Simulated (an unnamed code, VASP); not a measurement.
## Cross-check of SnS2 between VASP and the unnamed code

Wanted: the spread between two codes on one cell, functional and k mesh. Of the first pair: The structure shown is the start of the unnamed-code relaxation below; VASP solves that cell, so the two are compared at the walk's first step.

Program: the unnamed code. Level of theory: plane waves, with VASP 6.6.1 beside it; PBE with D3(BJ). Results are calculated unless marked as measured.

**1. Starting point**

Symmetry: P-3m1, No. 164, trigonal system. The conventional cell has a = 3.630 Å, b = 3.630 Å, c = 5.900 Å, α = 90.00°, β = 90.00°, γ = 120.00°. Nearest to S lie 3 Sn at 2.57 Å. Sn has 6 S at 2.57 Å nearest. Farther neighbours and most contacts between anions are not listed.

**2. The unnamed code: relaxation, PBE with D3(BJ)**

The unnamed code runs on its default PAW (the set named soft_2) files.

The two programs are compared at the cell with which this relaxation starts, whose forces are those of its first step.

input.yaml

```yaml
crystal:
  lattice:
    - [3.63, 0.0, 0.0]
    - [-1.815, 3.1436722157, 0.0]
    - [0.0, 0.0, 5.9]
  atoms:
    - { symbol: S, position: [0.3333333333, 0.6666666667, 0.0] }
    - { symbol: Sn, position: [0.0, 0.0, 0.2508474576] }
    - { symbol: S, position: [0.6666666667, 0.3333333333, 0.5016949153] }
kpoints:
  mp_grid: { grid: [8, 8, 4] }
scf:
  occupations: { method: fixed }
  max_iter: 120
hamiltonian:
  xc: pbe
  dispersion: d3bj
output: {}
relax:
  f_tol: 0.01
  max_steps: 40
  cell: { fix: [a, b, angles] }
```

Launch:

```
$ dft run input.yaml --threads 4 --pin off --max-ram 10240MiB --backend cpu --events-out ev --progress --plain --runs-dir out
```

Numbers of over 12 decimals in the logs are rounded to 6 here.

Output:

```text
Engine: dft, x86_64-unknown-linux-gnu
Pseudopotentials: kind: paw
Pseudopotential: S, paw, valence charge 6, recommended cutoff 420 eV (normal), S.paw
Pseudopotential: Sn, paw, valence charge 14, recommended cutoff 420 eV (normal), Sn.paw
Functional definition: PBE
  parameter kappa = 0.804
  parameter beta = 0.066725
  exchange = pbe_x(kappa = kappa, mu = beta*pi^2/3)
  correlation = pbe_c(beta = beta)
Crystal: 3 atoms, lattice volume = 67.328 Å³
Basis set: ecut = 420 eV, 1315 PW (Γ), exchange–correlation on 50×50×80 points (8 copies of the dense FFT grid, shifted against one another)
Bands: 17, of which v1, the nominal top of the filled ones, is band 13 counted from 1 (12 counted from 0)
Symmetry: 12 space group operations
Space group: P-3m1 (ITA 164), of the structure as read, at distance tolerance 4.1e-5 Å
k-points: 35 of 256
Non-local potential: S, projectors of the file, l = 0: 2, l = 1: 2, l = 2: 2
Non-local potential: Sn, projectors of the file, l = 0: 2, l = 1: 2, l = 2: 2, l = 3: 2
PAW form: soft (Blöchl's): semilocal exchange-correlation on the pseudo side does not see the compensation charge
PAW one-centre angular grid: S, 110 points (default); XC on 64 Gauss nodes
PAW one-centre angular grid: Sn, 590 points (default); XC on 64 Gauss nodes
Initial density: superposition of atomic densities (neutral atoms: chi_scale 0, normalization atom), corrected by the library's trained network
Initial wavefunctions: pseudopotential atomic-orbital guess
Functional: x = pbe(κ = 0.804, μ = 0.219515), c = pbe(β = 0.066725)
SCF iter   1: F=—  HF=-7830.390192 eV  |F-HF|=—  |Δ(HF+E_count)|=         —  Δρ=1.13e-3  dr2=7.38e-4  ethr=1.77e-3  ⟨swp⟩=5.0  Hψ=2793  notcnv=0  defer=66
preconditioner: auto → Resta (q_TF=auto, 2.328 Å⁻¹)  ε∞=3.0  [insulator: Δε(μ)=1.505 eV  Ē_g=16.121 eV  n_scr=22 (ndim 8)  ℏωp=23.1 eV  f_vac=0.022  ε∞_Penn≈3.0]
SCF iter   2: F=—  HF=-7830.389423 eV  |F-HF|=—  |Δ(HF+E_count)|=   7.69e-4  Δρ=6.16e-4  dr2=2.72e-4  ethr=2.84e-6  ⟨swp⟩=2.0  Hψ=1400  notcnv=0  defer=70
SCF iter   3: F=—  HF=-7830.389592 eV  |F-HF|=—  |Δ(HF+E_count)|=   1.70e-4  Δρ=3.88e-4  dr2=7.06e-5  ethr=1.05e-6  ⟨swp⟩=2.0  Hψ=1120  notcnv=0  defer=70
SCF iter   4: F=—  HF=-7830.389633 eV  |F-HF|=—  |Δ(HF+E_count)|=   4.04e-5  Δρ=1.56e-4  dr2=1.24e-5  ethr=2.71e-7  ⟨swp⟩=2.0  Hψ=809  notcnv=0  defer=69
SCF iter   5: F=—  HF=-7830.389631 eV  |F-HF|=—  |Δ(HF+E_count)|=   2.17e-6  Δρ=6.28e-5  dr2=4.09e-6  ethr=4.75e-8  ⟨swp⟩=2.0  Hψ=1050  notcnv=0  defer=70
SCF iter   6: F=—  HF=-7830.389629 eV  |F-HF|=—  |Δ(HF+E_count)|=   1.27e-6  Δρ=2.61e-5  dr2=5.35e-7  ethr=1.57e-8  ⟨swp⟩=2.7  Hψ=980  notcnv=0  defer=70
SCF iter   7: F=-7830.389629 eV  HF=-7830.389629 eV  |F-HF|=2.96e-8  |Δ(HF+E_count)|=   1.78e-7  Δρ=6.77e-6  dr2=3.39e-8  ethr=3.85e-10  ⟨swp⟩=3.1  Hψ=2488  notcnv=0
SCF 1 converged in 7 iterations: F = -7830.389629 eV  dr2 = 3.39e-8
  greatest PAW one-centre occupation: 0.993 electrons in one spin orbital (limit 2), on the Sn atom at site 1 (counted from 0), in its partial waves of l = 2
relax step   1: F+E_penalty+E_count = -7830.38962923 eV  Δ(F+E_penalty+E_count) = +0.000e0 eV  max|allowed force component| = 1.524e-1 eV/Å  Δτ_max = 0.0000 Å  P = +1.580 GPa  Ω = 67.328 Å³  fix = [a, b, alpha, beta, gamma]  reactions: a +1.985, b +1.985 GPa  (7 SCF iters, dr2 threshold 1.00e-7 eV, accepted)
[...]
relax step   2: F+E_penalty+E_count = -7830.38893001 eV  Δ(F+E_penalty+E_count) = +6.992e-4 eV  max|allowed force component| = 1.879e-1 eV/Å  Δτ_max = 0.0391 Å  P = +0.376 GPa  Ω = 66.855 Å³  energy of the carried Pulay correction = +1.324e-4 eV  fix = [a, b, alpha, beta, gamma]  (5 SCF iters, dr2 threshold 3.00e-7 eV, rejected (line search))
[...]
relax step   3: F+E_penalty+E_count = -7830.39194594 eV  Δ(F+E_penalty+E_count) = -2.317e-3 eV  max|allowed force component| = 5.517e-4 eV/Å  Δτ_max = 0.0188 Å  P = +1.056 GPa  Ω = 67.041 Å³  energy of the carried Pulay correction = +8.011e-5 eV  fix = [a, b, alpha, beta, gamma]  reactions: a +1.620, b +1.620 GPa  (8 SCF iters, accepted)
[...]
relax step   4: F+E_penalty+E_count = -7830.39201141 eV  Δ(F+E_penalty+E_count) = -6.547e-5 eV  max|allowed force component| = 1.464e-3 eV/Å  Δτ_max = 0.0024 Å  P = +1.081 GPa  Ω = 66.929 Å³  energy of the carried Pulay correction = +1.116e-4 eV  fix = [a, b, alpha, beta, gamma]  reactions: a +1.638, b +1.638 GPa  (4 SCF iters, dr2 threshold 1.24e-8 eV, accepted)
[...]
relax step   5: F+E_penalty+E_count = -7830.39190207 eV  Δ(F+E_penalty+E_count) = +1.093e-4 eV  max|allowed force component| = 1.385e-3 eV/Å  Δτ_max = 0.0000 Å  P = +1.080 GPa  Ω = 66.929 Å³  fix = [a, b, alpha, beta, gamma]  reactions: a +1.637, b +1.637 GPa  stress off target by 3.41e-2 GPa on what of the cell is left free  SCF on the basis re-selected at this cell (its energy is not comparable with the rows above)  (5 SCF iters)
basis re-selected at this cell: Δ(F+E_penalty+E_count) = +1.093e-4 eV, ΔP = -0.001 GPa vs the last step (what re-selecting the basis moved, of the pressure what is left beyond the Pulay correction that the steps carried, after the strain that the cell walked since its last selection, with what the two solves' SCF thresholds leave and, on support functions, any second-order correction that the steps lacked; it is no m [...]
SCF converged after 5 iterations
Free energy (F): -7830.391902 eV
Harris-Foulkes:  -7830.391902 eV  (|F-HF|=1.27e-11)
Internal energy: -7830.391902 eV  (E = F + TS)
E sigma→0 (E₀):  -7830.391902 eV
Fermi energy:    6.710084 eV
--- Per-component energies (eV) ---
  E_band       = -113.851074
  E_kinetic    = 401.253246
  E_local      = -1552.394271  (includes V_loc(G=0)·N_el)
  E_nonlocal   = 27.109943
  E_hartree    = 827.200527
  E_xc         = -575.041963
  E_vxc        = -269.211080  (∫ρ·V_xc dr)
  E_paw        = -5343.297914  (= ΣΔE_a)
  E_vpaw       = -375.009875  (= ΣTr[D̂ρ^β])
  E_aug_tail   = 0.000003  (compensation charges beyond the density's cutoff)
  E_ewald      = -1614.225118
  E_disp       = -0.996355  (pairwise vdW)
  E_smearing   = -0.000000  (= −TS)
  E_closure    = 0.000000  (closes the sum)
  Σ components = -7830.391902   (vs F -7830.391902, Δ=0.00e0)
--- Forces (eV/Å), atoms counted from 1 ---
  atom   1  S      0.00000000    -0.00000000     0.00138521
  atom   2  Sn     0.00000000    -0.00000000     0.00000000
  atom   3  S     -0.00000000     0.00000000    -0.00138521
  max |Σ_I F_I| component: 9.86e-32 eV/Å
--- Stress (GPa, compression-positive) ---
        1.636980       0.000000      -0.000000
        0.000000       1.636980      -0.000000
       -0.000000      -0.000000      -0.034140
  P = ⅓ Tr σ = 1.0799 GPa (10.799 kbar)
--- Relaxed structure (4 steps of the walk, 3 accepted, 1 SCFs on fresh bases) ---
  F+E_penalty+E_count = -7830.39190207 eV   max|allowed force component| = 1.385e-3 eV/Å   (the final SCF, on the basis selected at the relaxed cell)
  cell:  # Å, volume = 66.9289 Å³
    - [3.630000, 0, 0]
    - [-1.815000, 3.143672, 0]
    - [0, 0, 5.865022]
  atoms:
    - { symbol: S, position: [0.333333, 0.666667, -0.00359563] }
    - { symbol: Sn, position: [0, 0, 0.250847] }
    - { symbol: S, position: [0.666667, 0.333333, 0.505291] }
```

It took 1.9 s on 4 threads of AMD EPYC 9R14 (Zen 4), shared host; peak memory 0.46 GiB.

The column dr2 measures how far the density is from self-consistency, as an energy; F and HF (Harris–Foulkes) agree once it is small.

**3. VASP: single point, PBE with D3(BJ), start cell, pair 1**

The same cell, functional and mesh now go to VASP, with its own data sets.

Lines of VASP's logs that name or quote its potential files are left out.

INCAR

```
SYSTEM = SnS2
PREC = Accurate
ENCUT = 400
EDIFF = 1E-06
NELM = 120
ISMEAR = 0
SIGMA = 0.01
LREAL = .FALSE.
ALGO = Normal
GGA = PE
IVDW = 12
NBANDS = 19
LORBIT = 11
LWAVE = .FALSE.
LCHARG = .FALSE.
ISIF = 2
LASPH = .TRUE.
GGA_COMPAT = .FALSE.
EFERMI = MIDGAP
```

POSCAR

```
SnS2
1.0
    3.6300000000      0.0000000000      0.0000000000
   -1.8150000000      3.1436720000      0.0000000000
    0.0000000000      0.0000000000      5.9000000000
S Sn
2 1
Direct
    0.3333333333      0.6666666667      1.0000000000
    0.6666666667      0.3333333333      0.5016949152
    0.0000000000      0.0000000000      0.2508474576
```

KPOINTS

```
Automatic mesh
0
Gamma
8 8 4
0 0 0
```

Potentials, in the order of the species: S and Sn_d (PBE family, release 64).

Launch:

```
$ mpirun -np 1 vasp_std
```

Output:

```text
[banner, memory and clock lines left out]
running    1 mpi-ranks, on    1 nodes
 distrk:  each k-point on    1 cores,    1 groups
 distr:  one band on    1 cores,    1 groups

 POSCAR found type information on POSCAR S Sn
 POSCAR found :  2 types and       3 ions
 LDA part: xc-table for (Slater+PW92), standard interpolation
 POSCAR, INCAR and KPOINTS ok, starting setup
 FFT: planning ... GRIDC
 FFT: planning ... GRID_SOFT
 FFT: planning ... GRID
 WAVECAR not read
 entering main loop
       N       E                     dE             d eps       ncg     rms          rms(c)
DAV:   1     0.193306828844E+03    0.19331E+03   -0.11204E+04  1351   0.143E+03
DAV:   2     0.817484302541E+01   -0.18513E+03   -0.17865E+03  1401   0.361E+02
DAV:   3    -0.129392074760E+02   -0.21114E+02   -0.20885E+02  1655   0.114E+02
DAV:   4    -0.136246930323E+02   -0.68549E+00   -0.68433E+00  1630   0.218E+01
DAV:   5    -0.136415266225E+02   -0.16834E-01   -0.16832E-01  1822   0.352E+00    0.892E+00
DAV:   6    -0.131657879538E+02    0.47574E+00   -0.99529E-01  2034   0.111E+01    0.640E+00
DAV:   7    -0.131402239858E+02    0.25564E-01   -0.30631E-01  1645   0.360E+00    0.203E+00
DAV:   8    -0.131393656442E+02    0.85834E-03   -0.29344E-02  1774   0.172E+00    0.669E-01
DAV:   9    -0.131397347290E+02   -0.36908E-03   -0.29057E-03  1536   0.407E-01    0.170E-01
DAV:  10    -0.131397237815E+02    0.10948E-04   -0.38503E-04  1745   0.141E-01    0.779E-02
DAV:  11    -0.131397752118E+02   -0.51430E-04   -0.76555E-05  1450   0.549E-02    0.207E-02
DAV:  12    -0.131397756793E+02   -0.46754E-06   -0.33682E-06  1744   0.132E-02
   1 F= -.14129127E+02 E0= -.14129127E+02  d E =0.000000E+00
```

Parts of OUTCAR (step 3):

```text
ion  position               nearest neighbor table
   1  0.333  0.667  0.000-   3 2.57   3 2.57   3 2.57
   2  0.667  0.333  0.502-   3 2.57   3 2.57   3 2.57
   3  0.000  0.000  0.251-   2 2.57   1 2.57   2 2.57   1 2.57   2 2.57   1 2.57

  LATTYP: Found a hexagonal cell.
 ALAT       =     3.6300000000
 C/A-ratio  =     1.6253443526

 Subroutine GETGRP returns: Found 12 space group operations
 (whereof  6 operations were pure point group operations)

The static configuration has the point symmetry C_3v.
 The point group associated with its full space group is D_3d.

 Found     35 irreducible k-points:

   k-points           NKPTS =     35   k-points in BZ     NKDIM =     35   number of bands    NBANDS=     19

   dimension x,y,z NGX =    24 NGY =   24 NGZ =   40
   dimension x,y,z NGXF=    48 NGYF=   48 NGZF=   80

   ENCUT  =  400.0 eV  29.40 Ry    5.42 a.u.   5.92  5.92  9.62*2*pi/ulx,y,z

   NELECT =      26.0000    total number of electrons

 k-points in reciprocal lattice and weights: Automatic mesh
   0.00000000  0.00000000  0.00000000       0.004
   0.12500000 -0.00000000  0.00000000       0.023
   0.25000000 -0.00000000  0.00000000       0.023
   0.37500000 -0.00000000  0.00000000       0.023
   0.50000000 -0.00000000  0.00000000       0.012
   0.12500000  0.12500000  0.00000000       0.023
   0.25000000  0.12500000  0.00000000       0.047
   0.37500000  0.12500000  0.00000000       0.047
   0.25000000  0.25000000  0.00000000       0.023
[...]
0.25000000  0.25000000  0.50000000       0.023
   0.37500000  0.25000000  0.50000000       0.023

 average (electrostatic) potential at core
       1 -85.6805       2 -85.6805       3-101.7117

 E-fermi :   5.4990

 k-point     1 :       0.0000    0.0000    0.0000
  band No.  band energies     occupation
    ...
      9       4.1912      2.00000
     10       4.1912      2.00000
     11       4.4660      2.00000
     12       4.4660      2.00000
     13       4.7357      2.00000
     14       6.8158      0.00000
     15       8.5184      0.00000
     16      10.2913      0.00000
     17      10.2913      0.00000
     18      13.6765      0.00000
    ...

 k-point     2 :       0.1250   -0.0000    0.0000
  band No.  band energies     occupation
    ...
      9       2.8912      2.00000
     10       3.6666      2.00000
     11       3.8183      2.00000
     12       4.6673      2.00000
     13       4.7384      2.00000
     14       7.5820      0.00000
     15       9.2107      0.00000
     16      10.0463      0.00000
     17      10.5968      0.00000
     18      13.1782      0.00000
    ...

 k-point     3 :       0.2500   -0.0000    0.0000
  band No.  band energies     occupation
    ...
      9       1.3308      2.00000
     10       2.6124      2.00000
     11       2.9708      2.00000
     12       4.5694      2.00000
     13       4.6637      2.00000
     14       7.4359      0.00000
     15       9.5284      0.00000
     16      10.9985      0.00000
     17      11.1091      0.00000
     18      11.9908      0.00000
    ...

 Edisp (eV)   -0.98935

  Total       0.78334     0.78334     0.28819     0.00000     0.00000     0.00000
  in kB      18.64072    18.64072     6.85783     0.00000     0.00000     0.00000
  external pressure =       14.71 kB  Pullay stress =        0.00 kB

  energy-cutoff  :      400.00
  volume of cell :       67.33
      direct lattice vectors                 reciprocal lattice vectors
     3.630000000  0.000000000  0.000000000     0.275482094  0.159049672  0.000000000
    -1.815000000  3.143672000  0.000000000     0.000000000  0.318099344  0.000000000
     0.000000000  0.000000000  5.900000000     0.000000000  0.000000000  0.169491525

 POSITION                                       TOTAL-FORCE (eV/Angst)
 -----------------------------------------------------------------------------------
     -0.00000      2.09578      0.00000        -0.000000      0.000000     -0.146214
      1.81500      1.04789      2.96000         0.000000     -0.000000      0.146214
      0.00000      0.00000      1.48000         0.000000     -0.000000     -0.000000
 -----------------------------------------------------------------------------------
    total drift:                                0.000000     -0.000000     -0.000008

  FREE ENERGIE OF THE ION-ELECTRON SYSTEM (eV)
  ---------------------------------------------------
  free  energy   TOTEN  =       -14.1291266174 eV

  energy  without entropy=      -14.1291266174  energy(sigma->0) =      -14.12912662

 total charge
# of ion       s       p       d       tot
------------------------------------------
    1        1.366   2.341   0.000   3.708
    2        1.366   2.341   0.000   3.708
    3        1.019   1.054  10.151  12.223
--------------------------------------------------
tot          3.752   5.737  10.151  19.639

[... 3 further parts left out ...]
```

The run ends at a pressure of 1.47 GPa, with forces up to 0.15 eV/Å.

**4. Side by side**

Known differences besides the potentials themselves: fixed occupations in the unnamed code, narrow Gaussian smearing in VASP; the cutoff is 420 eV in the unnamed code and 400 eV in VASP. Total energies have different zeros and are not compared.

Forces (eV/Å; atoms numbered as in POSCAR):

| atom | unnamed code x, y, z | VASP x, y, z |
| --- | --- | --- |
| S1 | 0.000, 0.000, -0.152 | 0.000, 0.000, -0.146 |
| S2 | 0.000, 0.000, 0.152 | 0.000, 0.000, 0.146 |
| Sn3 | 0.000, 0.000, 0.000 | 0.000, 0.000, 0.000 |

The forces differ by 2.9 meV/Å r.m.s., which is 4.2 % of the r.m.s. force of 0.069 eV/Å (both taken over all components).

**5. The unnamed code: relaxation, PBE with D3(BJ)**

This run makes the geometry at which the two programs are then compared. The cell compared in this pair holds 66.93 Å³, against 67.33 Å³ for the pair before.

The structure compared here is the end of the unnamed-code relaxation.

This is the run of step 2 again, met here at its other cell.

**6. VASP: single point, PBE with D3(BJ), cell relaxed in part, pair 2**

The same cell, functional and mesh now go to VASP, with its own data sets.

Changes to INCAR since step 3:

```diff
@@ -2,3 +2,3 @@
 PREC = Accurate
-ENCUT = 400
+ENCUT = 500
 EDIFF = 1E-06
```

POSCAR

```
SnS2
1.0
    3.6300000000      0.0000000000      0.0000000000
   -1.8150000000      3.1436722157      0.0000000000
    0.0000000000      0.0000000000      5.8650224112
S Sn
2 1
Direct
    0.3333333333      0.6666666667      0.9964043706
    0.6666666667      0.3333333333      0.5052905446
    0.0000000000      0.0000000000      0.2508474576
```

KPOINTS is that of step 3.

Launch:

```
$ mpirun -np 1 vasp_std
```

Output:

```text
[... set-up lines as in an earlier step ...]
 entering main loop
       N       E                     dE             d eps       ncg     rms          rms(c)
DAV:   1     0.210964402042E+03    0.21096E+03   -0.12637E+04  1354   0.163E+03
DAV:   2     0.113523945231E+02   -0.19961E+03   -0.19295E+03  1384   0.401E+02
DAV:   3    -0.127689277330E+02   -0.24121E+02   -0.23487E+02  1665   0.122E+02
DAV:   4    -0.136096186984E+02   -0.84069E+00   -0.83905E+00  1603   0.237E+01
[...]
DAV:  10    -0.131349674578E+02    0.10093E-04   -0.38933E-04  1747   0.139E-01    0.771E-02
DAV:  11    -0.131350185731E+02   -0.51115E-04   -0.78086E-05  1453   0.566E-02    0.218E-02
DAV:  12    -0.131350187948E+02   -0.22168E-06   -0.34611E-06  1698   0.133E-02
   1 F= -.14131137E+02 E0= -.14131137E+02  d E =0.000000E+00
```

Parts of OUTCAR (step 6):

```text
 Edisp (eV)   -0.99612

  Total       0.63190     0.63190    -0.05242     0.00000     0.00000     0.00000
  in kB      15.12686    15.12686    -1.25478     0.00000     0.00000     0.00000
  external pressure =        9.67 kB  Pullay stress =        0.00 kB

 POSITION                                       TOTAL-FORCE (eV/Angst)
 -----------------------------------------------------------------------------------
     -0.00000      2.09578      5.84393         0.000000     -0.000000      0.009602
      1.81500      1.04789      2.96354        -0.000000      0.000000     -0.009602
      0.00000      0.00000      1.47123         0.000000      0.000000      0.000000
 -----------------------------------------------------------------------------------
    total drift:                                0.000000     -0.000000     -0.000002

  FREE ENERGIE OF THE ION-ELECTRON SYSTEM (eV)
  ---------------------------------------------------
  free  energy   TOTEN  =       -14.1311368394 eV

  energy  without entropy=      -14.1311368394  energy(sigma->0) =      -14.13113684

[... 1 part as in an earlier step ...]

[... 2 further parts left out ...]
[key lines of the parts left out:]
E-fermi :   5.5785
```

The run ends at a pressure of 0.97 GPa, with forces up to 0.0096 eV/Å.

**7. Comparison**

What differs besides the data sets and the points named for the pairs above, as far as they apply: the cutoff is 420 eV in the unnamed code and 500 eV in VASP; the unnamed code's pressure holds a Pulay correction, VASP's none. Total energies have different zeros and are not compared.

Compared:

| quantity | unnamed code | VASP | difference |
| --- | --- | --- | --- |
| pressure (GPa) | 1.08 | 0.97 | +0.11 |
| gap on the k mesh (eV) | 1.455 | 1.467 | -0.012 |

The largest component of a force difference here is 8 meV/Å. A gap on the mesh is an upper bound, since the band edges may lie between its points.

**8. Results**

| Quantity | Value |
| --- | --- |
| r.m.s. force difference (single point, PBE with D3(BJ), start cell, pair 1) | 2.9 meV/Å |
| difference in gap on the k mesh (single point, PBE with D3(BJ), cell relaxed in part, pair 2) | -0.012 eV |

What this shows: The r.m.s. force difference is 2.9 meV/Å (single point, PBE with D3(BJ), start cell, pair 1), within the 12 meV/Å picked in this series as the mark of a large difference. Such differences can come from data sets, numerical settings and the points named under the comparisons, not from the functional's error against experiment.

[Lines on the potential files, build, host, timing and source positions are cut from VASP's logs without a mark.]

[Logs are printed without paths, hosts, clocks, repeated set-up lines and the standing remarks that a program may print on its own settings, such as how far it seeks lower states.]

[Hosts, paths, dates, database ids (printed as entryN), source tags and the programs' standing remarks are cut or masked in the printed files.]

[VASP runs that did not converge can be left out without a line of their own.]
